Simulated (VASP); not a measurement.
Consider the following.

```xyz
2
Lattice="0.0000 2.9167 2.9167 2.9167 0.0000 2.9167 2.9167 2.9167 0.0000" Properties=species:S:1:pos:R:3 pbc="T T T"
Eu     0.0000     0.0000     0.0000
S      2.9167     2.9167     2.9167
```

Calculation: RPBE GGA, VASP's PBE PAW potentials (set 64) (plane waves; VASP). Numerical set-up: 520 eV cut-off, 8×8×8 Γ-centred mesh, Gaussian smearing of 0.050 eV, potentials Eu_2 S.

The 4f electrons are frozen in the core of the lanthanide potential, so 4f levels, which can set the real gap, and their magnetism are missing.

Q: Give the stress tensor in GPa (positive for a compressed cell).

A: 
```
3.63  0.00  0.00
0.00  3.63  0.00
0.00  0.00  3.63
```
The pressure is its mean diagonal, 3.63 GPa.

The compound is EuS in the rock salt structure. This cell is one point of a volume scan, at 0.94 of the reference volume.
